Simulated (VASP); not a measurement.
Output of a VASP run:

### OSZICAR
```
       N       E                     dE             d eps       ncg     rms          rms(c)
DAV:   1     0.156427312043E+03    0.15643E+03   -0.69287E+03   696   0.127E+03
DAV:   2     0.452213527707E+02   -0.11121E+03   -0.10168E+03   920   0.350E+02
DAV:   3     0.353124384523E+02   -0.99089E+01   -0.97937E+01   996   0.950E+01
DAV:   4     0.350233706556E+02   -0.28907E+00   -0.28795E+00   976   0.193E+01
DAV:   5     0.350072232830E+02   -0.16147E-01   -0.16140E-01  1048   0.371E+00    0.959E+01
DAV:   6     0.210725651464E+02   -0.13935E+02   -0.41668E+01   800   0.759E+01    0.209E+01
DAV:   7     0.205779653039E+02   -0.49460E+00   -0.22002E+00  1168   0.150E+01    0.172E+01
DAV:   8     0.206215059562E+02    0.43541E-01   -0.71934E-02   836   0.340E+00    0.105E+01
DAV:   9     0.206711306327E+02    0.49625E-01   -0.19348E+03   696   0.465E+04    0.229E+00
DAV:  10     0.206659480009E+02   -0.51826E-02   -0.48332E-01   696   0.932E+00    0.264E+00
DAV:  11     0.206632397208E+02   -0.27083E-02   -0.21553E-02   800   0.219E+00    0.297E+00
DAV:  12     0.206347591376E+02   -0.28481E-01   -0.54463E-02   704   0.332E+00    0.257E+00
DAV:  13     0.205703724535E+02   -0.64387E-01   -0.33346E-02   712   0.220E+00    0.553E-01
DAV:  14     0.205712849968E+02    0.91254E-03   -0.10409E-03  1140   0.241E-01    0.421E-01
DAV:  15     0.205686057516E+02   -0.26792E-02   -0.12940E-03   772   0.415E-01    0.117E-01
DAV:  16     0.205684087886E+02   -0.19696E-03   -0.20393E-04  1076   0.150E-01    0.548E-02
DAV:  17     0.205682079833E+02   -0.20081E-03   -0.15730E-04   848   0.148E-01    0.288E-02
DAV:  18     0.205682000741E+02   -0.79092E-05   -0.16363E-05   928   0.510E-02    0.224E-02
DAV:  19     0.205681975706E+02   -0.25035E-05   -0.38871E-06   856   0.227E-02    0.124E-02
DAV:  20     0.205681874363E+02   -0.10134E-04   -0.52357E-06   844   0.279E-02    0.115E-02
DAV:  21     0.205681872351E+02   -0.20115E-06   -0.10511E-06  1104   0.819E-03    0.839E-03
DAV:  22     0.205681872396E+02    0.45156E-08   -0.50514E-07   788   0.894E-03
   1 F= 0.20568187E+02 E0= 0.20568187E+02  d E =0.000000E+00
       N       E                     dE             ncg
       N       E                     dE             ncg
       N       E                     dE             ncg
```

### OUTCAR
```
------------------------ aborting loop because EDIFF is reached ----------------------------------------
  FORCE on cell =-STRESS in cart. coord.  units (eV):
  Direction    XX          YY          ZZ          XY          YZ          ZX
  --------------------------------------------------------------------------------------
  Total       -0.0026549     -0.0026549     -0.0026549      0.0000000      0.0000000      0.0000000
  in kB       -0.0566760     -0.0566760     -0.0566760      0.0000000      0.0000000      0.0000000
  external PRESSURE =      -0.0566760 kB  Pullay stress =       0.0000000 kB
  volume of cell :       75.05
      direct lattice vectors                 reciprocal lattice vectors
     0.000000000  3.347928237  3.347928237    -0.149346092  0.149346092  0.149346092
     3.347928237  0.000000000  3.347928237     0.149346092 -0.149346092  0.149346092
     3.347928237  3.347928237  0.000000000     0.149346092  0.149346092 -0.149346092
 POSITION                                       TOTAL-FORCE (eV/Angst)
 -----------------------------------------------------------------------------------
      0.00000      0.00000      0.00000         0.000000     -0.000000      0.000000
      3.34793      3.34793      3.34793        -0.000000      0.000000     -0.000000
 -----------------------------------------------------------------------------------
    total drift:                                0.000000      0.000000      0.000000
  FREE ENERGIE OF THE ION-ELECTRON SYSTEM (eV)
  ---------------------------------------------------
  free  energy   TOTEN  =        20.5681872396 eV

  energy  without entropy=       20.5681872396  energy(sigma->0) =       20.56818724

 total charge

# of ion       s       p       d       tot
------------------------------------------
    1        2.008   5.842   0.174   8.024
    2        1.322   2.163   0.004   3.489
--------------------------------------------------
tot          3.331   8.005   0.178  11.513
```
(Selected blocks of OUTCAR.)

### POSCAR
```
SrTe
1
    0.0000000000     3.3479282371     3.3479282371
    3.3479282371     0.0000000000     3.3479282371
    3.3479282371     3.3479282371     0.0000000000
Sr Te
1 1
Direct
  0.0000000000   0.0000000000   0.0000000000
  0.5000000000   0.5000000000   0.5000000000
```

**Question.** Write an INCAR and KPOINTS that could have produced this output.

**Answer.** Several could match; the one computed here: the input of the run itself, revTPSS meta-GGA, plane waves, VASP's PBE PAW potentials (set 64).

KPOINTS:
```
Automatic mesh
0
Gamma
8 8 8
0 0 0
```

INCAR:
```
# general
SYSTEM   =  SrTe
PREC     =  Accurate
ENCUT    =  520
LREAL    =  F
LASPH    =  T

# electronic loop
EDIFF    =  1E-7
NELM     =  100
ALGO     =  Normal
LMAXMIX  =  4
LMIXTAU  =  T

# smearing
ISMEAR   =  -5

# functional
METAGGA  =  RTPSS

# ions
ISIF     =  2

# output
LWAVE    =  F
LCHARG   =  F
LORBIT   =  11
NEDOS    =  601
```

**KPOINTS_OPT**
```
k-points along high-symmetry lines
10
Line-mode
Reciprocal
  0.000000   0.000000   0.000000 ! GAMMA
  0.500000   0.000000   0.500000 ! X

  0.500000   0.000000   0.500000 ! X
  0.625000   0.250000   0.625000 ! U

  0.375000   0.375000   0.750000 ! K
  0.000000   0.000000   0.000000 ! GAMMA

  0.000000   0.000000   0.000000 ! GAMMA
  0.500000   0.500000   0.500000 ! L

  0.500000   0.500000   0.500000 ! L
  0.500000   0.250000   0.750000 ! W

  0.500000   0.250000   0.750000 ! W
  0.500000   0.000000   0.500000 ! X
```

POTCAR, in this order: Sr_sv Te (PBE.64 set). Program: vasp_std.

The compound is SrTe in the rock salt structure. It was relaxed first.
